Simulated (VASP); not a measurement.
Calculation: LDA (Ceperley-Alder, Perdew-Zunger), VASP's LDA PAW potentials (set 64) (plane waves; VASP 6.6.1).

VASP ran on this input.

### KPOINTS
```
Automatic mesh
0
G
4 6 6
0 0 0
```

POSCAR:
```
ZnS
1
    5.3996748411     0.0000000000     0.0000000000
    0.0000000000     3.8236024835     0.0000000000
    0.0000000000     0.0000000000     3.6886518076
Zn S
2 2
Direct
  0.0000000000   0.0000000000   0.0000000000
  0.5000000000   0.5000000000   0.5000000000
  0.2500000000   0.0000000000   0.5000000000
  0.7500000000   0.5000000000   0.0000000000
```

### INCAR
```
LREAL=.False.   ! projection in real space or not
NSW=30
LMAXMIX=4   ! l cut-off of mixed one-centre charges
ISMEAR=0   ! Gaussian
SIGMA=0.05   ! width (eV)
LASPH=.True.   ! aspherical one-centre terms
LCHARG=.False.
PREC=Accurate
EDIFFG=-0.01   ! ionic stop
IBRION=2   ! conjugate gradients
NELM=100   ! most electronic steps
EDIFF=1E-6   ! SCF stop (eV)
SYSTEM=ZnS
ENCUT=500   ! plane-wave cut-off (eV)
LWAVE=.False.
ALGO=Normal   ! blocked Davidson
ISIF=3
LATTICE_CONSTRAINTS=.FALSE. .FALSE. .TRUE.
```

POTCAR, in this order: Zn S (LDA.64 set). Program: vasp_std.

The run wrote:

**OSZICAR**
```
       N       E                     dE             d eps       ncg     rms          rms(c)
DAV:   1     0.229690901196E+03    0.22969E+03   -0.17407E+04  2112   0.194E+03
DAV:   2     0.400798246843E+01   -0.22568E+03   -0.22031E+03  2238   0.373E+02
DAV:   3    -0.167724341918E+02   -0.20780E+02   -0.20661E+02  2490   0.117E+02
DAV:   4    -0.172405071074E+02   -0.46807E+00   -0.46745E+00  2478   0.183E+01
DAV:   5    -0.172495561577E+02   -0.90491E-02   -0.90482E-02  2568   0.245E+00    0.108E+01
DAV:   6    -0.163960526929E+02    0.85350E+00   -0.20993E+00  3126   0.451E+01    0.806E+00
DAV:   7    -0.164043512111E+02   -0.82985E-02   -0.18243E+00  2184   0.827E+00    0.335E+00
DAV:   8    -0.163796602338E+02    0.24691E-01   -0.93789E-02  2870   0.344E+00    0.109E+00
DAV:   9    -0.163785379677E+02    0.11223E-02   -0.19029E-02  2880   0.212E+00    0.278E-01
DAV:  10    -0.163785967466E+02   -0.58779E-04   -0.74238E-04  2582   0.312E-01    0.178E-01
DAV:  11    -0.163786152545E+02   -0.18508E-04   -0.85900E-05  2610   0.111E-01    0.812E-02
DAV:  12    -0.163786105343E+02    0.47202E-05   -0.17652E-05  2680   0.696E-02    0.154E-02
DAV:  13    -0.163786106304E+02   -0.96110E-07   -0.88457E-07  1308   0.802E-03
   1 F= -.16378611E+02 E0= -.16378611E+02  d E =-.163786E+02
       N       E                     dE             d eps       ncg     rms          rms(c)
DAV:   1    -0.164084864757E+02   -0.29876E-01   -0.20281E+00  2406   0.147E+01    0.142E+00
DAV:   2    -0.163912364686E+02    0.17250E-01   -0.18296E-01  2710   0.758E+00    0.587E-01
DAV:   3    -0.163867209974E+02    0.45155E-02   -0.81908E-03  2446   0.896E-01    0.323E-01
DAV:   4    -0.163849925401E+02    0.17285E-02   -0.29661E-03  2318   0.555E-01    0.659E-02
DAV:   5    -0.163850142120E+02   -0.21672E-04   -0.91431E-04  2382   0.336E-01    0.508E-02
DAV:   6    -0.163850166719E+02   -0.24599E-05   -0.59044E-05  2400   0.912E-02    0.246E-02
DAV:   7    -0.163850115528E+02    0.51191E-05   -0.29071E-05  3142   0.111E-01    0.128E-02
DAV:   8    -0.163850114945E+02    0.58304E-07   -0.10626E-05  2502   0.441E-02    0.867E-03
DAV:   9    -0.163850114177E+02    0.76770E-07   -0.32106E-07  1146   0.570E-03
   2 F= -.16385011E+02 E0= -.16385011E+02  d E =-.640079E-02
       N       E                     dE             d eps       ncg     rms          rms(c)
DAV:   1    -0.163850570037E+02   -0.45509E-04   -0.27967E-03  2424   0.536E-01    0.522E-02
DAV:   2    -0.163850336339E+02    0.23370E-04   -0.25521E-04  2644   0.290E-01    0.220E-02
DAV:   3    -0.163850275631E+02    0.60708E-05   -0.12161E-05  2406   0.355E-02    0.123E-02
DAV:   4    -0.163850251769E+02    0.23862E-05   -0.40441E-06  2140   0.204E-02    0.265E-03
DAV:   5    -0.163850251892E+02   -0.12315E-07   -0.11123E-06  1110   0.131E-02
   3 F= -.16385025E+02 E0= -.16385025E+02  d E =-.641456E-02
       N       E                     dE             d eps       ncg     rms          rms(c)
DAV:   1    -0.163880640457E+02   -0.30389E-02   -0.12801E-01  2424   0.387E+00    0.377E-01
DAV:   2    -0.163862214997E+02    0.18425E-02   -0.12734E-02  2498   0.221E+00    0.162E-01
DAV:   3    -0.163858851394E+02    0.33636E-03   -0.76740E-04  2424   0.254E-01    0.795E-02
DAV:   4    -0.163857697216E+02    0.11542E-03   -0.11730E-04  2364   0.116E-01    0.258E-02
DAV:   5    -0.163857658332E+02    0.38883E-05   -0.31346E-05  2526   0.889E-02    0.857E-03
DAV:   6    -0.163857665943E+02   -0.76104E-06   -0.10778E-05  2118   0.370E-02    0.400E-03
DAV:   7    -0.163857665354E+02    0.58919E-07   -0.78202E-07  1110   0.152E-02
   4 F= -.16385767E+02 E0= -.16385767E+02  d E =-.741346E-03
       N       E                     dE             d eps       ncg     rms          rms(c)
DAV:   1    -0.163868880906E+02   -0.11215E-02   -0.49603E-02  2424   0.242E+00    0.234E-01
DAV:   2    -0.163861797614E+02    0.70833E-03   -0.49266E-03  2494   0.137E+00    0.101E-01
DAV:   3    -0.163860495401E+02    0.13022E-03   -0.29389E-04  2432   0.157E-01    0.496E-02
DAV:   4    -0.163860046283E+02    0.44912E-04   -0.45469E-05  2370   0.727E-02    0.158E-02
DAV:   5    -0.163860032066E+02    0.14217E-05   -0.12205E-05  2526   0.552E-02    0.532E-03
DAV:   6    -0.163860034931E+02   -0.28653E-06   -0.40668E-06  1832   0.226E-02
   5 F= -.16386003E+02 E0= -.16386003E+02  d E =-.978304E-03
       N       E                     dE             d eps       ncg     rms          rms(c)
DAV:   1    -0.163895289733E+02   -0.35258E-02   -0.19812E-01  2412   0.481E+00    0.470E-01
DAV:   2    -0.163866668683E+02    0.28621E-02   -0.19794E-02  2496   0.277E+00    0.202E-01
DAV:   3    -0.163861457242E+02    0.52114E-03   -0.12002E-03  2424   0.319E-01    0.991E-02
DAV:   4    -0.163859660674E+02    0.17966E-03   -0.18374E-04  2356   0.146E-01    0.323E-02
DAV:   5    -0.163859598473E+02    0.62201E-05   -0.48489E-05  2546   0.113E-01    0.109E-02
DAV:   6    -0.163859610652E+02   -0.12179E-05   -0.17325E-05  2208   0.469E-02    0.499E-03
DAV:   7    -0.163859609657E+02    0.99467E-07   -0.12233E-06  1110   0.183E-02
   6 F= -.16385961E+02 E0= -.16385961E+02  d E =-.935777E-03
       N       E                     dE             d eps       ncg     rms          rms(c)
DAV:   1    -0.163872760955E+02   -0.13150E-02   -0.66756E-02  2418   0.282E+00    0.273E-01
DAV:   2    -0.163863086140E+02    0.96748E-03   -0.66409E-03  2506   0.158E+00    0.117E-01
DAV:   3    -0.163861317349E+02    0.17688E-03   -0.39486E-04  2442   0.179E-01    0.576E-02
DAV:   4    -0.163860711945E+02    0.60540E-04   -0.59553E-05  2356   0.837E-02    0.182E-02
DAV:   5    -0.163860692843E+02    0.19102E-05   -0.16491E-05  2532   0.608E-02    0.592E-03
DAV:   6    -0.163860696585E+02   -0.37416E-06   -0.51110E-06  1896   0.247E-02
   7 F= -.16386070E+02 E0= -.16386070E+02  d E =-.104447E-02
```

OUTCAR:
```
------------------------ aborting loop because EDIFF is reached ----------------------------------------
  FORCE on cell =-STRESS in cart. coord.  units (eV):
  Direction    XX          YY          ZZ          XY          YZ          ZX
  --------------------------------------------------------------------------------------
  Total       -1.1899906     -1.6425128     -0.0015384      0.0000000      0.0000000      0.0000000
  in kB      -24.9703511    -34.4659198     -0.0322810      0.0000000      0.0000000      0.0000000
  external PRESSURE =     -19.8228507 kB  Pullay stress =       0.0000000 kB
  volume of cell :       76.35
      direct lattice vectors                 reciprocal lattice vectors
     5.399674841  0.000000000  0.000000000     0.185196337  0.000000000  0.000000000
     0.000000000  3.823602484  0.000000000     0.000000000  0.261533463  0.000000000
     0.000000000  0.000000000  3.698189147     0.000000000  0.000000000  0.270402611
  FREE ENERGIE OF THE ION-ELECTRON SYSTEM (eV)
  ---------------------------------------------------
  free  energy   TOTEN  =       -16.3860696585 eV

  energy  without entropy=      -16.3860696585  energy(sigma->0) =      -16.38606966

 reached required accuracy - stopping structural energy minimisation
```
(Selected blocks of OUTCAR.)

File CONTCAR:
```
ZnS
   1.00000000000000
     5.3996748411000004    0.0000000000000000    0.0000000000000000
     0.0000000000000000    3.8236024835000002    0.0000000000000000
     0.0000000000000000    0.0000000000000000    3.6981891471359094
  Zn              S
     2     2
Direct
     0.9970736144373762    0.0000000000000000    0.0000000000000000
     0.4970736144373762    0.5000000000000000    0.5000000000000000
     0.2529263855626238    0.0000000000000000    0.5000000000000000
     0.7529263855626238    0.5000000000000000    0.0000000000000000
```

The compound is ZnS in the zinc blende structure. This cell is a film held at an in-plane strain of +2 % and +2 %. Symmetry was kept, so distortions that lower it aren't found.
